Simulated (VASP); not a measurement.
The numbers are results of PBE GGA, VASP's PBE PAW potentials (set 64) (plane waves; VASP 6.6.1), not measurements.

The input files of a VASP run:

**KPOINTS**
```
Automatic mesh
0
Gamma
7 7 1
0 0 0
```

POSCAR:
```
Ni3Fe(111) slab
1
    5.0112704184     0.0000000000     0.0000000000
   -2.5056352092     4.3398873212     0.0000000000
    0.0000000000     0.0000000000    29.2934478694
Fe Ni
7 21
Direct
  0.0000000000   0.0000000000   0.2909580222
  0.3333330000   0.6666670000   0.3585773250
  0.6666670000   0.3333330000   0.4300898842
  0.0000000000   0.0000000000   0.5000000000
  0.3333330000   0.6666670000   0.5699101158
  0.6666670000   0.3333330000   0.6414226750
  0.0000000000   0.0000000000   0.7090419778
  0.4982140313   0.5017859687   0.2911489474
  0.4982140313   0.9964280625   0.2911489474
  0.0035719375   0.5017859687   0.2911489474
  0.8331058333   0.1668941667   0.3599923060
  0.8331058333   0.6662126666   0.3599923060
  0.3337873334   0.1668941667   0.3599923060
  0.1663709728   0.8336290272   0.4302397699
  0.1663709728   0.3327409457   0.4302397699
  0.6672590543   0.8336290272   0.4302397699
  0.5000000000   0.5000000000   0.5000000000
  0.5000000000   0.0000000000   0.5000000000
  0.0000000000   0.5000000000   0.5000000000
  0.8336290272   0.1663709728   0.5697602301
  0.8336290272   0.6672590543   0.5697602301
  0.3327409457   0.1663709728   0.5697602301
  0.1668941667   0.8331058333   0.6400076940
  0.1668941667   0.3337873334   0.6400076940
  0.6662126666   0.8331058333   0.6400076940
  0.5017859687   0.4982140313   0.7088510526
  0.5017859687   0.0035719375   0.7088510526
  0.9964280625   0.4982140313   0.7088510526
```

**INCAR**
```
SYSTEM=Ni3Fe(111) slab
PREC=Normal; ENCUT=400; LREAL=Auto
LASPH=.TRUE.
EDIFF=1E-5; NELM=100; NELMIN=4
ALGO=Normal; LMAXMIX=4
ISMEAR=1; SIGMA=0.1
GGA=PE
MAGMOM=7*3.0 21*0.7
ISPIN=2
IBRION=2; NSW=120; ISIF=2
EDIFFG=-0.03
LWAVE=.TRUE.; LCHARG=.FALSE.; LORBIT=10
DIPOL=0.5 0.5 0.5
LDIPOL=.TRUE.; IDIPOL=3
```

POTCAR, in this order: Fe Ni (PBE.64 set). Program: vasp_std.

What VASP printed:

OSZICAR:
```
...
DAV:  44    -0.169565893625E+03   -0.75109E-03   -0.83475E-06  3655   0.157E-02    0.104E-02
DAV:  45    -0.169566258533E+03   -0.36491E-03   -0.53016E-06  3584   0.915E-03    0.993E-03
DAV:  46    -0.169566358082E+03   -0.99548E-04   -0.13871E-06  3438   0.818E-03    0.774E-03
DAV:  47    -0.169566484542E+03   -0.12646E-03   -0.12930E-06  3399   0.421E-03    0.859E-03
DAV:  48    -0.169566555457E+03   -0.70915E-04   -0.63893E-07  3388   0.383E-03    0.708E-03
DAV:  49    -0.169566574721E+03   -0.19264E-04   -0.21137E-07  3249   0.365E-03    0.420E-03
DAV:  50    -0.169566584950E+03   -0.10229E-04   -0.11908E-07  3224   0.237E-03    0.203E-03
DAV:  51    -0.169566588644E+03   -0.36935E-05   -0.10072E-07  3170   0.150E-03
   1 F= -.16956659E+03 E0= -.16956779E+03  d E =-.169567E+03  mag=    33.7715
       N       E                     dE             d eps       ncg     rms          rms(c)
DAV:   1    -0.169568519083E+03   -0.19341E-02   -0.11324E+00  5670   0.247E+00    0.387E-01
DAV:   2    -0.169573329307E+03   -0.48102E-02   -0.16493E-02  8174   0.139E+00    0.844E-01
DAV:   3    -0.169571664327E+03    0.16650E-02   -0.11582E-02  6304   0.174E+00    0.512E-01
DAV:   4    -0.169571206717E+03    0.45761E-03   -0.33387E-03  6575   0.892E-01    0.306E-01
DAV:   5    -0.169570834152E+03    0.37257E-03   -0.91455E-04  6323   0.432E-01    0.848E-02
DAV:   6    -0.169570919929E+03   -0.85778E-04   -0.43607E-04  7526   0.213E-01    0.154E-01
DAV:   7    -0.169570875491E+03    0.44439E-04   -0.67981E-04  6304   0.300E-01    0.127E-01
DAV:   8    -0.169570811374E+03    0.64117E-04   -0.43244E-04  6414   0.257E-01    0.999E-02
DAV:   9    -0.169570732184E+03    0.79190E-04   -0.12002E-04  6164   0.134E-01    0.424E-02
DAV:  10    -0.169570733034E+03   -0.84919E-06   -0.28557E-05  4228   0.782E-02
   2 F= -.16957073E+03 E0= -.16957197E+03  d E =-.414439E-02  mag=    33.7708
       N       E                     dE             d eps       ncg     rms          rms(c)
DAV:   1    -0.169567561120E+03    0.31711E-02   -0.19994E+00  5670   0.329E+00    0.516E-01
DAV:   2    -0.169576460301E+03   -0.88992E-02   -0.29581E-02  8162   0.187E+00    0.114E+00
DAV:   3    -0.169573188473E+03    0.32718E-02   -0.20335E-02  6333   0.231E+00    0.668E-01
DAV:   4    -0.169573028208E+03    0.16027E-03   -0.77441E-03  6720   0.131E+00    0.547E-01
DAV:   5    -0.169571843460E+03    0.11847E-02   -0.47742E-03  6585   0.850E-01    0.271E-01
DAV:   6    -0.169571683368E+03    0.16009E-03   -0.14791E-03  6539   0.426E-01    0.123E-01
DAV:   7    -0.169571591385E+03    0.91984E-04   -0.45042E-04  6579   0.217E-01    0.120E-01
DAV:   8    -0.169571523284E+03    0.68101E-04   -0.35493E-04  6224   0.270E-01    0.128E-01
DAV:   9    -0.169571431537E+03    0.91748E-04   -0.14634E-04  6499   0.159E-01    0.584E-02
DAV:  10    -0.169571446278E+03   -0.14741E-04   -0.44326E-05  5406   0.970E-02    0.502E-02
DAV:  11    -0.169571457631E+03   -0.11353E-04   -0.29904E-05  3530   0.750E-02    0.121E-02
DAV:  12    -0.169571482809E+03   -0.25179E-04   -0.52911E-06  3329   0.255E-02    0.169E-02
DAV:  13    -0.169571504262E+03   -0.21452E-04   -0.57723E-06  3207   0.230E-02    0.936E-03
DAV:  14    -0.169571526880E+03   -0.22619E-04   -0.14254E-06  3207   0.891E-03    0.582E-03
DAV:  15    -0.169571575502E+03   -0.48622E-04   -0.14300E-06  3296   0.782E-03    0.582E-03
DAV:  16    -0.169571611683E+03   -0.36181E-04   -0.76847E-07  3281   0.833E-03    0.379E-03
DAV:  17    -0.169571675917E+03   -0.64234E-04   -0.73369E-07  3371   0.516E-03    0.347E-03
DAV:  18    -0.169571728561E+03   -0.52644E-04   -0.52081E-07  3284   0.334E-03    0.219E-03
DAV:  19    -0.169571784254E+03   -0.55693E-04   -0.38438E-07  3307   0.248E-03    0.192E-03
DAV:  20    -0.169571872254E+03   -0.88000E-04   -0.95746E-07  3443   0.322E-03    0.197E-03
DAV:  21    -0.169571966925E+03   -0.94671E-04   -0.12776E-06  3475   0.290E-03    0.121E-03
DAV:  22    -0.169572009921E+03   -0.42996E-04   -0.53744E-07  3372   0.224E-03    0.102E-03
DAV:  23    -0.169572023168E+03   -0.13247E-04   -0.14084E-07  3252   0.130E-03    0.627E-04
DAV:  24    -0.169572035537E+03   -0.12369E-04   -0.10715E-07  3266   0.117E-03    0.621E-04
DAV:  25    -0.169572043529E+03   -0.79919E-05   -0.87089E-08  3242   0.120E-03
   3 F= -.16957204E+03 E0= -.16957334E+03  d E =-.545489E-02  mag=    33.7671
       N       E                     dE             d eps       ncg     rms          rms(c)
DAV:   1    -0.169571962548E+03    0.72989E-04   -0.14632E-01  5736   0.889E-01    0.139E-01
DAV:   2    -0.169572563643E+03   -0.60109E-03   -0.21550E-03  8140   0.505E-01    0.302E-01
DAV:   3    -0.169572356343E+03    0.20730E-03   -0.15051E-03  6340   0.631E-01    0.186E-01
DAV:   4    -0.169572306410E+03    0.49932E-04   -0.43680E-04  6604   0.328E-01    0.113E-01
DAV:   5    -0.169572262247E+03    0.44164E-04   -0.15106E-04  6205   0.171E-01    0.488E-02
DAV:   6    -0.169572268482E+03   -0.62350E-05   -0.90259E-05  5184   0.103E-01
   4 F= -.16957227E+03 E0= -.16957353E+03  d E =-.567984E-02  mag=    33.7671
       N       E                     dE             d eps       ncg     rms          rms(c)
DAV:   1    -0.169570737322E+03    0.15249E-02   -0.41504E-01  5701   0.145E+00    0.431E-01
DAV:   2    -0.169573650139E+03   -0.29128E-02   -0.65907E-03  8295   0.744E-01    0.458E-01
DAV:   3    -0.169582481322E+03   -0.88312E-02   -0.31968E-02  6469   0.233E+00    0.132E+00
DAV:   4    -0.169573866635E+03    0.86147E-02   -0.29639E-02  6571   0.190E+00    0.441E-01
DAV:   5    -0.169573306215E+03    0.56042E-03   -0.11310E-03  7024   0.544E-01    0.796E-02
DAV:   6    -0.169573337626E+03   -0.31411E-04   -0.42407E-04  7076   0.197E-01    0.778E-02
DAV:   7    -0.169573303108E+03    0.34519E-04   -0.14532E-04  6002   0.137E-01    0.484E-02
DAV:   8    -0.169573293566E+03    0.95422E-05   -0.56638E-05  5677   0.112E-01
   5 F= -.16957329E+03 E0= -.16957461E+03  d E =-.102508E-02  mag=    33.7674
       N       E                     dE             d eps       ncg     rms          rms(c)
DAV:   1    -0.169570352349E+03    0.29508E-02   -0.50417E-01  5732   0.160E+00    0.475E-01
DAV:   2    -0.169573437506E+03   -0.30852E-02   -0.71882E-03  7720   0.696E-01    0.433E-01
DAV:   3    -0.169578468952E+03   -0.50314E-02   -0.18966E-02  6438   0.186E+00    0.991E-01
DAV:   4    -0.169574544966E+03    0.39240E-02   -0.21765E-02  6570   0.170E+00    0.567E-01
DAV:   5    -0.169573327671E+03    0.12173E-02   -0.25629E-03  6971   0.688E-01    0.888E-02
DAV:   6    -0.169573327278E+03    0.39229E-06   -0.37035E-04  7862   0.190E-01    0.762E-02
DAV:   7    -0.169573263345E+03    0.63933E-04   -0.14518E-04  6063   0.153E-01    0.570E-02
DAV:   8    -0.169573248140E+03    0.15205E-04   -0.95382E-05  6005   0.145E-01    0.813E-02
DAV:   9    -0.169573200316E+03    0.47824E-04   -0.69341E-05  5435   0.131E-01    0.217E-02
DAV:  10    -0.169573231310E+03   -0.30994E-04   -0.14031E-05  3489   0.428E-02    0.316E-02
DAV:  11    -0.169573238291E+03   -0.69810E-05   -0.10133E-05  3277   0.397E-02
   6 F= -.16957324E+03 E0= -.16957455E+03  d E =-.969810E-03  mag=    33.7679
       N       E                     dE             d eps       ncg     rms          rms(c)
DAV:   1    -0.169571941237E+03    0.12901E-02   -0.31846E-01  5679   0.129E+00    0.318E-01
DAV:   2    -0.169573588100E+03   -0.16469E-02   -0.47156E-03  7623   0.548E-01    0.392E-01
DAV:   3    -0.169576980547E+03   -0.33924E-02   -0.14072E-02  6171   0.146E+00    0.938E-01
DAV:   4    -0.169573978312E+03    0.30022E-02   -0.14204E-02  6162   0.137E+00    0.354E-01
DAV:   5    -0.169573377034E+03    0.60128E-03   -0.14846E-03  7119   0.527E-01    0.578E-02
DAV:   6    -0.169573383607E+03   -0.65732E-05   -0.20117E-04  7902   0.115E-01    0.612E-02
DAV:   7    -0.169573362507E+03    0.21100E-04   -0.86566E-05  5887   0.117E-01    0.367E-02
DAV:   8    -0.169573374763E+03   -0.12256E-04   -0.44986E-05  4916   0.105E-01    0.555E-02
DAV:   9    -0.169573370730E+03    0.40334E-05   -0.28837E-05  3775   0.913E-02
   7 F= -.16957337E+03 E0= -.16957474E+03  d E =-.132438E-03  mag=    33.7674
```

OUTCAR:
```
------------------------ aborting loop because EDIFF is reached ----------------------------------------
  FORCE on cell =-STRESS in cart. coord.  units (eV):
  Direction    XX          YY          ZZ          XY          YZ          ZX
  --------------------------------------------------------------------------------------
  Total       -6.5750598     -6.5750593     -2.1380411      0.0000000      0.0000000      0.0000000
  in kB      -16.5353544    -16.5353532     -5.3768740      0.0000000      0.0000000      0.0000000
  external PRESSURE =     -12.8158605 kB  Pullay stress =       0.0000000 kB
  volume of cell :      637.08
      direct lattice vectors                 reciprocal lattice vectors
     5.011270418  0.000000000  0.000000000     0.199550197  0.115210364  0.000000000
    -2.505635209  4.339887321  0.000000000     0.000000000  0.230420729  0.000000000
     0.000000000  0.000000000 29.293447869     0.000000000  0.000000000  0.034137327
 POSITION                                       TOTAL-FORCE (eV/Angst)
 -----------------------------------------------------------------------------------
     -2.50564      4.33989      8.54506        -0.000000      0.000000      0.002242
     -0.00000      2.89326     10.49526        -0.000000      0.000000      0.014561
      2.50564      1.44663     12.60429        -0.000000      0.000000     -0.004847
     -2.50564      4.33989     14.64672        -0.000000      0.000000     -0.000000
     -0.00000      2.89326     16.68916        -0.000000     -0.000000      0.004847
      2.50564      1.44663     18.79819        -0.000000      0.000000     -0.014561
     -2.50564      4.33989     20.74839        -0.000000      0.000000     -0.002242
      1.24317      2.17551      8.53017        -0.001161      0.000670     -0.012329
      0.00000      4.32875      8.53017        -0.000000     -0.001341     -0.012329
     -1.24317      2.17551      8.53017         0.001161      0.000670     -0.012329
      3.75559      0.72497     10.55376         0.008995     -0.005193      0.021469
      2.50563      2.88995     10.55376        -0.000000      0.010387      0.021469
      1.25568      0.72497     10.55376        -0.008995     -0.005193      0.021469
     -1.25183      3.61600     12.59362        -0.009827      0.005674      0.003815
      0.00000      1.44777     12.59362        -0.000000     -0.011347      0.003815
      1.25183      3.61600     12.59362         0.009827      0.005674      0.003815
      1.25282      2.16994     14.64672        -0.000000      0.000000     -0.000000
      0.00000      4.33989     14.64672        -0.000000      0.000000     -0.000000
     -1.25282      2.16994     14.64672        -0.000000      0.000000     -0.000000
      3.75746      0.72389     16.69983         0.009827     -0.005674     -0.003815
      2.50563      2.89212     16.69983        -0.000000      0.011347     -0.003815
      1.25380      0.72389     16.69983        -0.009827     -0.005674     -0.003815
     -1.24995      3.61492     18.73969        -0.008995      0.005193     -0.021469
      0.00000      1.44993     18.73969        -0.000000     -0.010387     -0.021469
      1.24996      3.61492     18.73969         0.008995      0.005193     -0.021469
      1.26247      2.16437     20.76328         0.001161     -0.000670      0.012329
      2.50564      0.01114     20.76328        -0.000000      0.001341      0.012329
      3.74880      2.16437     20.76328        -0.001161     -0.000670      0.012329
 -----------------------------------------------------------------------------------
    total drift:                               -0.000000      0.000000      0.000000
  FREE ENERGIE OF THE ION-ELECTRON SYSTEM (eV)
  ---------------------------------------------------
  free  energy   TOTEN  =      -169.5733707295 eV

  energy  without entropy=     -169.5774796706  energy(sigma->0) =     -169.57474038

 total charge

# of ion       s       p       d       tot
------------------------------------------
    1        0.471   0.398   6.091   6.960
    2        0.473   0.506   6.128   7.106
    3        0.477   0.501   6.113   7.091
    4        0.471   0.500   6.110   7.080
    5        0.477   0.501   6.113   7.091
    6        0.473   0.506   6.128   7.106
    7        0.471   0.398   6.091   6.960
    8        0.501   0.399   8.315   9.215
    9        0.501   0.399   8.315   9.215
   10        0.501   0.399   8.315   9.215
   11        0.503   0.512   8.325   9.341
   12        0.503   0.512   8.325   9.341
   13        0.503   0.512   8.325   9.341
   14        0.504   0.506   8.315   9.325
   15        0.504   0.506   8.315   9.325
   16        0.504   0.506   8.315   9.325
   17        0.503   0.509   8.319   9.332
   18        0.503   0.509   8.319   9.332
   19        0.503   0.509   8.319   9.332
   20        0.504   0.506   8.315   9.325
   21        0.504   0.506   8.315   9.325
   22        0.504   0.506   8.315   9.325
   23        0.503   0.512   8.325   9.341
   24        0.503   0.512   8.325   9.341
   25        0.503   0.512   8.325   9.341
   26        0.501   0.399   8.315   9.215
   27        0.501   0.399   8.315   9.215
   28        0.501   0.399   8.315   9.215
--------------------------------------------------
tot         13.870  13.343 217.461 244.673

 magnetization (x)

# of ion       s       p       d       tot
------------------------------------------
    1        0.015  -0.007   2.952   2.960
    2        0.010  -0.002   2.887   2.896
    3        0.013   0.000   2.893   2.906
    4        0.010  -0.003   2.905   2.912
    5        0.013   0.000   2.893   2.906
    6        0.010  -0.002   2.887   2.896
    7        0.015  -0.007   2.952   2.960
    8       -0.017  -0.043   0.688   0.628
    9       -0.017  -0.043   0.688   0.628
   10       -0.017  -0.043   0.688   0.628
   11       -0.018  -0.047   0.731   0.666
   12       -0.018  -0.047   0.731   0.666
   13       -0.018  -0.047   0.731   0.666
   14       -0.014  -0.043   0.709   0.651
   15       -0.014  -0.043   0.709   0.651
   16       -0.014  -0.043   0.709   0.651
   17       -0.017  -0.046   0.717   0.654
   18       -0.017  -0.046   0.717   0.654
   19       -0.017  -0.046   0.717   0.654
   20       -0.014  -0.043   0.709   0.651
   21       -0.014  -0.043   0.709   0.651
...
```
(Selected blocks of OUTCAR.)

**CONTCAR**
```
Ni3Fe(111) slab
   1.00000000000000
     5.0112704183999996    0.0000000000000000    0.0000000000000000
    -2.5056352091999998    4.3398873212000000    0.0000000000000000
     0.0000000000000000    0.0000000000000000   29.2934478694000013
  Fe              Ni
     7    21
Direct
     0.0000000000000000    1.0000000000000000    0.2917054630860795
     0.3333330000000032    0.6666669999999968    0.3582800772312923
     0.6666669999999968    0.3333330000000032    0.4302768450335429
     0.0000000000000000    1.0000000000000000    0.5000000000000000
     0.3333330000000032    0.6666669999999968    0.5697231549664572
     0.6666669999999968    0.3333330000000032    0.6417199227687077
     0.0000000000000000    1.0000000000000000    0.7082945369139205
     0.4987163363468499    0.5012836636531502    0.2911972760480112
     0.4987163363468499    0.9974326725936979    0.2911972760480112
     0.0025673274063021    0.5012836636531502    0.2911972760480112
     0.8329522346877350    0.1670477653122651    0.3602769930221669
     0.8329522346877350    0.6659054693754674    0.3602769930221669
     0.3340945306245327    0.1670477653122651    0.3602769930221669
     0.1667985977496320    0.8332014022503680    0.4299124925677059
     0.1667985977496320    0.3335961955992611    0.4299124925677059
     0.6664038044007389    0.8332014022503680    0.4299124925677059
     0.5000000000000000    0.5000000000000000    0.5000000000000000
     0.5000000000000000    1.0000000000000000    0.5000000000000000
     0.0000000000000000    0.5000000000000000    0.5000000000000000
     0.8332014022503680    0.1667985977496320    0.5700875074322941
     0.8332014022503680    0.6664038044007389    0.5700875074322941
     0.3335961955992611    0.1667985977496320    0.5700875074322941
     0.1670477653122651    0.8329522346877350    0.6397230069778329
     0.1670477653122651    0.3340945306245327    0.6397230069778329
     0.6659054693754674    0.8329522346877350    0.6397230069778329
     0.5012836636531502    0.4987163363468499    0.7088027239519890
     0.5012836636531502    0.0025673274063021    0.7088027239519890
     0.9974326725936979    0.4987163363468499    0.7088027239519890
```

The cell is a thin slab with vacuum, built from Ni3Fe (L1_2): (111) face.
